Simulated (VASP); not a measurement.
# CsI3F (R3m) in VASP: single point with PBE

Aim: the single point of CsI3F with PBE.

Program: VASP 6.6.1. These are calculated values, not measurements. Logs are shortened: lines on timing, memory, paths and dates and some standing lists are left out, and cuts for length are marked.

### Step 1. The cell of the first run

The structure is trigonal, space group R3m (No. 160). Conventional cell: a = 8.291 Å, b = 8.291 Å, c = 10.524 Å, α = 90.00°, β = 90.00°, γ = 120.00°. I (site symmetry m) has 2 F at 2.73 to 3.23 Å within 3.6 Å. Cs (site symmetry 3m) has 12 I at 4.15 to 4.28 Å and 8 F at 4.95 to 5.57 Å within 5.6 Å. Within 3.6 Å of F (site symmetry 3m) lie 6 I at 2.73 to 3.23 Å.

### Step 2. Single point, PBE

File POSCAR:

```
CsI3F
1.0
    4.1454710000      2.3933850000      3.5081420000
   -4.1454710000      2.3933850000      3.5081420000
    0.0000000000     -4.7867790000      3.5081420000
I Cs F
3 1 1
Direct
    0.5069300000      0.9987400000      0.5069300000
    0.5069300000      0.5069300000      0.9987400000
    0.9987400000      0.5069300000      0.5069300000
    0.0100000000      0.0100000000      0.0100000000
    0.5394300000      0.5394300000      0.5394300000
```

File INCAR.step1:

```
SYSTEM = CsI3F
PREC = Accurate
ENCUT = 520
EDIFF = 1E-6
ISMEAR = -1
SIGMA = 0.1
LREAL = .False.
LASPH = .True.
NELM = 60
ALGO = Normal
ISIF = 2
LWAVE = .False.
LCHARG = .True.
GGA = PE
NBANDS = 26
```

File KPOINTS.step1:

```
Automatic mesh
0
Gamma
  6 6 6
  0 0 0
```

File INCAR.step2:

```
SYSTEM = CsI3F
PREC = Accurate
ENCUT = 520
EDIFF = 1E-6
ISMEAR = -5
SIGMA = 0.1
LREAL = .False.
LASPH = .True.
NELM = 60
ALGO = Normal
ISIF = 2
LWAVE = .False.
LCHARG = .False.
GGA = PE
LORBIT = 11
NEDOS = 1001
ICHARG = 11
```

File KPOINTS.step2:

```
Automatic mesh
0
Gamma
  9 9 9
  0 0 0
```

Potentials or basis: VASP PAW PBE potentials, release 64 (I, Cs_sv, F).

Command:

```bash
$ cat potpaw_PBE.64/I/POTCAR potpaw_PBE.64/Cs_sv/POTCAR potpaw_PBE.64/F/POTCAR > POTCAR
$ cp INCAR.step1 INCAR
$ cp KPOINTS.step1 KPOINTS
$ mpirun -np 1 vasp_std > vasp.out
$ cp INCAR.step2 INCAR
$ cp KPOINTS.step2 KPOINTS
$ mpirun -np 1 vasp_std > vasp.out
```

OUTCAR:

```text
SYSTEM = CsI3F
   PREC = Accurate
   ENCUT = 520
   EDIFF = 1E-6
   ISMEAR = -5
   LREAL = .False.
   LASPH = .True.
   NELM = 60
   ISIF = 2
   GGA = PE
   LORBIT = 11
   ICHARG = 11

 ion  position               nearest neighbor table
   1  0.507  0.999  0.507-   5 2.73
   2  0.507  0.507  0.999-   5 2.73
   3  0.999  0.507  0.507-   5 2.73
   4  0.010  0.010  0.010-
   5  0.539  0.539  0.539-   1 2.73   3 2.73   2 2.73

  LATTYP: Found a trigonal (rhomboedric) cell.
 ALAT       =     5.9346677971
 COS(alpha) =     0.0241458101

  Lattice vectors:

 A1 = (   4.1454710000,   2.3933850000,   3.5081420000)
 A2 = (  -4.1454710000,   2.3933850000,   3.5081420000)
 A3 = (   0.0000000000,  -4.7867790000,   3.5081420000)

Analysis of symmetry for initial positions (statically):
=====================================================================
 Subroutine PRICEL returns:
 Original cell was already a primitive cell.

 Routine SETGRP: Setting up the symmetry group for a
 trigonal (rhombohedral) supercell.

 Subroutine GETGRP returns: Found  6 space group operations
 (whereof  6 operations were pure point group operations)
 out of a pool of 12 trial point group operations.

The static configuration has the point symmetry C_3v.

Analysis of symmetry for dynamics (positions and initial velocities):
=====================================================================
 Subroutine PRICEL returns:
 Original cell was already a primitive cell.

 Routine SETGRP: Setting up the symmetry group for a
 trigonal (rhombohedral) supercell.

 Subroutine GETGRP returns: Found  6 space group operations
 (whereof  6 operations were pure point group operations)
 out of a pool of 12 trial point group operations.

The dynamic configuration has the point symmetry C_3v.

 Subroutine INISYM returns: Found  6 space group operations
 (whereof  6 operations are pure point group operations),
 and found     1 'primitive' translations

----------------------------------------------------------------------------------------

                                     Primitive cell

  volume of cell :     208.8408

  direct lattice vectors                    reciprocal lattice vectors
     4.145471000  2.393385000  3.508142000     0.120613556  0.069636292  0.095017118
    -4.145471000  2.393385000  3.508142000    -0.120613556  0.069636292  0.095017118
     0.000000000 -4.786779000  3.508142000     0.000000000 -0.139272585  0.095016939

  length of vectors
     5.934667797  5.934667797  5.934670462     0.168597437  0.168597437  0.168597365

  position of ions in fractional coordinates (direct lattice)
     0.506930000  0.998740000  0.506930000
     0.506930000  0.506930000  0.998740000
     0.998740000  0.506930000  0.506930000
     0.010000000  0.010000000  0.010000000
     0.539430000  0.539430000  0.539430000

  ion indices of the primitive-cell ions
   primitive index   ion index
                 1           1
                 2           2
                 3           3
                 4           4
                 5           5

----------------------------------------------------------------------------------------

 KPOINTS: Automatic mesh

Automatic generation of k-mesh.
 Grid dimensions read from file:
 generate k-points for:    9    9    9

 Generating k-lattice:

  Cartesian coordinates                     Fractional coordinates (reciprocal lattice)
     0.013401506  0.007737366  0.010557458     0.111111111  0.000000000  0.000000000
    -0.013401506  0.007737366  0.010557458     0.000000000  0.111111111  0.000000000
     0.000000000 -0.015474732  0.010557438     0.000000000  0.000000000  0.111111111

  Length of vectors
     0.018733049  0.018733049  0.018733041

  Shift w.r.t. Gamma in fractional coordinates (k-lattice)
     0.000000000  0.000000000  0.000000000

 TETIRR: Found    369 inequivalent tetrahedra from     4374

 Subroutine IBZKPT returns following result:
 ===========================================

 Found     85 irreducible k-points:

 Following reciprocal coordinates:
            Coordinates               Weight
  0.000000  0.000000  0.000000      1.000000
  0.111111  0.000000  0.000000      6.000000
  0.222222  0.000000  0.000000      6.000000
  0.333333  0.000000  0.000000      6.000000
  0.444444  0.000000  0.000000      6.000000
  0.111111  0.111111  0.000000      6.000000
[... 16 lines left out ...]
 -0.333333  0.333333  0.000000      6.000000
  0.444444  0.444444  0.000000      6.000000
 [... further k-points ...]
   k-points           NKPTS =     85   k-points in BZ     NKDIM =     85   number of bands    NBANDS=     22
   number of dos      NEDOS =   1001   number of ions     NIONS =      5
   total plane-waves  NPLWV = 110592
   dimension x,y,z NGX =    48 NGY =   48 NGZ =   48
   dimension x,y,z NGXF=    96 NGYF=   96 NGZF=   96
   ions per type =               3   1   1
   NGX,Y,Z   is equivalent  to a cutoff of  13.45, 13.45, 13.45 a.u.
   NGXF,Y,Z  is equivalent  to a cutoff of  26.89, 26.89, 26.89 a.u.
 SYSTEM =  CsI3F
   PREC   = accura    normal or accurate (medium, high low for compatibility)
   ISTART =      0    job   : 0-new  1-cont  2-samecut
   ICHARG =     11    charge: 1-file 2-atom 10-const
   ISPIN  =      1    spin polarized calculation?
   LNONCOLLINEAR =      F non collinear calculations
   LSORBIT =      F    spin-orbit coupling
   LASPH  =      T    aspherical Exc in radial PAW
   ENCUT  =  520.0 eV  38.22 Ry    6.18 a.u.  11.03 11.03 11.03*2*pi/ulx,y,z
   NELM   =     60;   NELMIN=  2; NELMDL=  0     # of ELM steps
   EDIFF  = 0.1E-05   stopping-criterion for ELM
   LREAL  =      F    real-space projection
   EDIFFG = 0.1E-04   stopping-criterion for IOM
   NSW    =      0    number of steps for IOM
   IBRION =     -1    ionic relax: 0-MD 1-quasi-New 2-CG
   NFREE  =      0    steps in history (QN), initial steepest desc. (CG)
   ISIF   =      2    stress and relaxation
   ISYM   =      2    0-nonsym 1-usesym 2-fastsym
   POTIM  = 0.5000    time-step for ionic-motion
   TEBEG  =    0.0;   TEEND  =   0.0 temperature during run
   PSTRESS=    0.0 pullay stress
   NELECT =      37.0000    total number of electrons
   NUPDOWN=      -1.0000    fix difference up-down
   EMIN   =  10.00;   EMAX   =-10.00  energy-range for DOS
   EFERMI =   0.00;   METHOD = LEGACY
   ISMEAR =    -5;   SIGMA  =   0.10  broadening in eV -4-tet -1-fermi 0-gaus
   EFERMI_NEDOS =   21; number of points for ismear=-14 and -15
   IALGO  =     38    algorithm
   IMIX   =      4    mixing-type and parameters
     AMIX     =   0.40;   BMIX     =  1.00
     AMIX_MAG =   1.60;   BMIX_MAG =  1.00
  volume/ion in A,a.u.               =      41.77       281.87
  Fermi-wavevector in a.u.,A,eV,Ry     =   0.919469  1.737544 11.502673  0.845423
  Thomas-Fermi vector in A             =   2.044666
   LORBIT       =     11    0 simple, 1 ext, 2 COOP (PROOUT), +10 PAW based schemes
   GGA     = PE    functional components
   LHFCALC =     F    Hartree Fock is set to
   AEXX    =    0.0000 exact exchange contribution
   IVDW    =     0    specifies the selected vdW correction
   LEPSILON=     F    determine dielectric tensor
   LRPA    =     F    only Hartree local field effects (RPA)
 non-spin polarized calculation
 Fermi weights with tetrahedron method with Bloechl corrections
  energy-cutoff  :      520.00
  volume of cell :      208.84
 maximum number of plane-waves:      5651
 NGX is ok and might be reduce to    48

 number of electron      36.9999993 magnetization

 Free energy of the ion-electron system (eV)
  ---------------------------------------------------
  ext. energy  EPLUGINS =         0.00000000
  ---------------------------------------------------
  free energy    TOTEN  =        -9.98053515 eV

  energy without entropy =       -9.98053515  energy(sigma->0) =       -9.98053515

 E-fermi :   0.9048     XC(G=0):  -7.6551

 val. band max:        0.9182337976   @ k =  -0.1111   0.1111   0.1111
 cond. band min:       0.9047505525   @ k =   0.4444   0.4444   0.2222
 fundamental gap:     -0.0134832450
 Fermi energy:         0.9048082358

 k-point     1 :       0.0000    0.0000    0.0000
  band No.  band energies     occupation
      1     -20.5633      2.00000
      2     -19.6340      2.00000
      3     -10.7683      2.00000
      4     -10.3432      2.00000
      5     -10.3432      2.00000
      6      -6.4623      2.00000
[... 14 lines left out ...]
     21       4.8955      0.00000
     22       5.4724      0.00000

 k-point     2 :       0.1111    0.0000    0.0000
  band No.  band energies     occupation
      1     -20.5632      2.00000
      2     -19.6339      2.00000
      3     -10.7605      2.00000
      4     -10.3603      2.00000
      5     -10.3426      2.00000
      6      -6.4607      2.00000
[... 14 lines left out ...]
     21       5.0468      0.00000
     22       5.5628      0.00000

 k-point     3 :       0.2222    0.0000    0.0000
  band No.  band energies     occupation
      1     -20.5628      2.00000
      2     -19.6336      2.00000
      3     -10.7373      2.00000
      4     -10.4070      2.00000
      5     -10.3411      2.00000
      6      -6.4565      2.00000
[... 14 lines left out ...]
     21       5.4511      0.00000
     22       5.8033      0.00000
[... 476 lines left out ...]
 k-point    23 :      -0.3333    0.3333    0.0000
  band No.  band energies     occupation
      1     -20.5617      2.00000
      2     -19.6326      2.00000
      3     -10.6361      2.00000
      4     -10.5039      2.00000
      5     -10.4107      2.00000
      6      -6.4533      2.00000
[... 14 lines left out ...]
     21       6.4447      0.00000
     22       6.8119      0.00000

 k-point    24 :       0.4444    0.4444    0.0000
  band No.  band energies     occupation
      1     -20.5611      2.00000
      2     -19.6322      2.00000
      3     -10.5736      2.00000
      4     -10.5274      2.00000
      5     -10.4702      2.00000
      6      -6.4546      2.00000
[... 14 lines left out ...]
     21       6.8755      0.00000
     22       7.1109      0.00000

 [... further k-points ...]

------------------------ aborting loop because EDIFF is reached ----------------------------------------

  FORCE on cell =-STRESS in cart. coord.  units (eV):
  Direction    XX          YY          ZZ          XY          YZ          ZX
  --------------------------------------------------------------------------------------
  -------------------------------------------------------------------------------------
  Total       -3.2758259     -3.2758237     -3.2704225      0.0000000      0.0000028      0.0000000
  in kB      -25.1313599    -25.1313431    -25.0899060      0.0000000      0.0000215      0.0000000
  external PRESSURE =     -25.1175364 kB  Pullay stress =       0.0000000 kB

 VOLUME and BASIS-vectors are now :
 -----------------------------------------------------------------------------
  energy-cutoff  :      520.00
  volume of cell :      208.84
      direct lattice vectors                 reciprocal lattice vectors
     4.145471000  2.393385000  3.508142000     0.120613556  0.069636292  0.095017118
    -4.145471000  2.393385000  3.508142000    -0.120613556  0.069636292  0.095017118
     0.000000000 -4.786779000  3.508142000     0.000000000 -0.139272585  0.095016939

 POSITION                                       TOTAL-FORCE (eV/Angst)
 -----------------------------------------------------------------------------------
     -2.03878      1.17709      7.06049        -0.009801      0.005659      0.031962
      0.00000     -2.35419      7.06049         0.000000     -0.011318      0.031962
      2.03878      1.17709      7.06049         0.009801      0.005659      0.031962
      0.00000     -0.00000      0.10524         0.000000      0.000000     -0.004787
      0.00000     -0.00000      5.67719         0.000000      0.000000     -0.091100
 -----------------------------------------------------------------------------------
    total drift:                               -0.000000     -0.000007     -0.014342

  FREE ENERGIE OF THE ION-ELECTRON SYSTEM (eV)
  ---------------------------------------------------
  free  energy   TOTEN  =        -9.9805351543 eV

  energy  without entropy=       -9.9805351543  energy(sigma->0) =       -9.98053515

 total charge

# of ion       s       p       d       tot
------------------------------------------
    1        1.532   2.638   0.007   4.177
    2        1.532   2.638   0.007   4.177
    3        1.532   2.638   0.007   4.177
    4        1.831   4.708   0.018   6.557
    5        1.759   4.135   0.000   5.893
--------------------------------------------------
tot          8.186  16.755   0.040  24.981
```

It took 5.7 min on 1 thread of Intel Xeon Platinum 8259CL at 2.50GHz (Skylake/Cascade Lake), shared host; peak memory 0.56 GiB.

What came out:

| Item | Value |
| --- | --- |
| Valence electrons inside the program's atomic spheres | I 4.18; Cs 6.56; F 5.89 |

Caveat: spin-orbit coupling is left out, which moves the levels of the heavy elements; an odd number of electrons without spin polarisation forces a metal; a magnetic or distorted state may lie lower; tetrahedron occupations give inexact forces and stress in metals.
